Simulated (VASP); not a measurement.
These are rev-vdW-DF2, VASP's PBE PAW potentials (set 64) (plane waves; VASP) values and carry that method's errors.

A VASP calculation is set up with these files.

POSCAR:
```
Yb
1
    0.0000000000     2.6005486512     2.6005486512
    2.6005486512     0.0000000000     2.6005486512
    2.6005486512     2.6005486512     0.0000000000
Yb
1
Direct
  0.0000000000   0.0000000000   0.0000000000
```

### INCAR
```
AGGAC = 0.0
ALGO = Normal
EDIFF = 1E-7
ENCUT = 520
GGA = MK
ISIF = 2
ISMEAR = 0
LASPH = .True.
LCHARG = .False.
LMAXMIX = 6
LREAL = .False.
LUSE_VDW = .True.
LWAVE = .False.
NELM = 100
PARAM1 = 0.1234568
PARAM2 = 0.7114
PREC = Accurate
SIGMA = 0.05
SYSTEM = Yb
ZAB_VDW = -1.8867
```

**KPOINTS**
```
Automatic mesh
0
Gamma
9 9 9
0 0 0
```

POTCAR, in this order: Yb_2 (PBE.64 set). Program: vasp_std.

Problem. What will the output report for the number of irreducible k-points (NKPTS), largest plane-wave count, number of space-group operations, FFT grid (NGX, NGY, NGZ)?

Solution. 
| Quantity | Value |
|---|---|
| number of irreducible k-points (NKPTS) | 35 |
| largest plane-wave count | 958 |
| number of space-group operations | 48 |
| FFT grid (NGX, NGY, NGZ) | 28 × 28 × 28 |

The compound is Yb in the fcc structure. This cell is one point of a volume scan, at 0.94 of the reference volume. The 4f electrons are frozen in the core of the lanthanide potential, so the filled 4f levels of divalent Yb are missing from the bands. A full 4f shell carries no moment, so no 4f magnetism is lost.
